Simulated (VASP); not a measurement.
A cell of LiI (rock salt) near equilibrium:

```yaml
crystal:
  lattice:
    - [0.00000, 2.95138, 2.95138]
    - [2.95138, 0.00000, 2.95138]
    - [2.95138, 2.95138, 0.00000]
  atoms:
    - { symbol: Li, position: [0.00000, 0.00000, 0.00000] }
    - { symbol: I, position: [0.50000, 0.50000, 0.50000] }
```

These are PBEsol GGA, VASP's PBE PAW potentials (set 64) (plane waves; VASP 6.6.1) values and carry that method's errors.

Unless said otherwise, spin-orbit coupling is left out, though it shifts the bands of the heavy elements here.

```csv
run,ΔE (meV/atom),σxx,σyy,σzz,"largest shear component, with its sign (GPa)",largest force (eV/Å),gap (eV)
as it is,0.0,-0.02,-0.02,-0.02,0.00,0.000,4.32
after one change,1.6,-0.04,0.21,-0.04,0.00,0.066,4.32
```
Stress is in GPa, positive when the cell is compressed; gaps are those on the k-mesh, and 0.00 means metallic.

Name the change that produced these shifts.
A) atom 2 (I) moved by -0.200 Å along z
B) atom 1 (Li) moved by -0.100 Å along y
C) isotropic strain of +2.0 %
D) biaxial strain of +1.0 % in the xy plane

B, atom 1 (Li) moved by -0.100 Å along y

The compound is LiI in the rock salt structure.
